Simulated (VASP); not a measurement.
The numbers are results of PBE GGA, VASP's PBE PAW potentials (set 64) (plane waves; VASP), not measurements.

Input for VASP

File KPOINTS:
```
Automatic mesh
0
G
 8 8 1
0 0 0
```

**POSCAR**
```
MgI2
1
    4.1015540000     0.0000000000     0.0000000000
   -2.0507770000     3.5520500000     0.0000000000
    0.0000000000     0.0000000000    17.3351160000
Mg I
1 2
Direct
  0.0000000000   0.0000000000   0.5000000000
  0.3333330000   0.6666670000   0.5961950000
  0.6666670000   0.3333330000   0.4038050000
```

**INCAR**
```
SYSTEM = MgI2
PREC = Accurate
ENCUT = 150
EDIFF = 1E-03
NELM = 100
ALGO = Normal
LREAL = .FALSE.
LASPH = .TRUE.
ISMEAR = 1
SIGMA = 0.272
GGA = PE
LMAXMIX = 4
LWAVE = .FALSE.
LCHARG = .FALSE.
ISIF = 2
```

POTCAR, in this order: Mg I (PBE.64 set). Program: vasp_std.

Output of the run:

**OSZICAR**
```
       N       E                     dE             d eps       ncg     rms          rms(c)
DAV:   1     0.627680079273E+02    0.62768E+02   -0.27974E+03   264   0.352E+02
DAV:   2    -0.126156898199E+01   -0.64030E+02   -0.59085E+02   356   0.108E+02
DAV:   3    -0.766774330019E+01   -0.64062E+01   -0.63788E+01   308   0.404E+01
DAV:   4    -0.781828648953E+01   -0.15054E+00   -0.15050E+00   304   0.790E+00
DAV:   5    -0.782187712734E+01   -0.35906E-02   -0.35905E-02   304   0.115E+00    0.742E+00
DAV:   6    -0.770467472880E+01    0.11720E+00   -0.14104E-01   280   0.195E+00    0.500E+00
DAV:   7    -0.769002370106E+01    0.14651E-01   -0.22936E-01   280   0.249E+00    0.575E-01
DAV:   8    -0.768040329602E+01    0.96204E-02   -0.27796E-02   252   0.917E-01    0.259E-01
DAV:   9    -0.768045760805E+01   -0.54312E-04   -0.24868E-03   296   0.260E-01
   1 F= -.76804576E+01 E0= -.76827721E+01  d E =0.694348E-02
```

**OUTCAR**
```
------------------------ aborting loop because EDIFF is reached ----------------------------------------
  FORCE on cell =-STRESS in cart. coord.  units (eV):
  Direction    XX          YY          ZZ          XY          YZ          ZX
  --------------------------------------------------------------------------------------
  Total        0.8225604      0.8225604      0.3433064      0.0000000      0.0000000      0.0000000
  in kB        5.2182410      5.2182411      2.1779012      0.0000000      0.0000000      0.0000000
  external PRESSURE =       4.2047945 kB  Pullay stress =       0.0000000 kB
  volume of cell :      252.55
      direct lattice vectors                 reciprocal lattice vectors
     4.101554000  0.000000000  0.000000000     0.243810029  0.140763784  0.000000000
    -2.050777000  3.552050000  0.000000000     0.000000000  0.281527569  0.000000000
     0.000000000  0.000000000 17.335116000     0.000000000  0.000000000  0.057686375
 POSITION                                       TOTAL-FORCE (eV/Angst)
 -----------------------------------------------------------------------------------
      0.00000      0.00000      8.66756         0.000000      0.000000      0.000000
     -0.00000      2.36803     10.33511         0.000000     -0.000000      0.226810
      2.05078      1.18402      7.00001        -0.000000      0.000000     -0.226810
 -----------------------------------------------------------------------------------
    total drift:                                0.000000     -0.000000      0.000000
  FREE ENERGIE OF THE ION-ELECTRON SYSTEM (eV)
  ---------------------------------------------------
  free  energy   TOTEN  =        -7.6804576080 eV

  energy  without entropy=       -7.6874010901  energy(sigma->0) =       -7.68277210
```
(Selected blocks of OUTCAR.)

The cut-off of 150 eV and the EDIFF of 1E-03 are loose, so the energy and forces are rough too. At this cut-off the stress carries a Pulay error, which pulls relaxed volumes low. MgI2 is an insulator: the gap between free energy and energy without entropy is an artefact of the wide Methfessel-Paxton smearing (ISMEAR = 1). The cell holds a wide vacuum, so values per volume refer to the whole cell.

The cell is a sheet with vacuum, built from a generated structure.
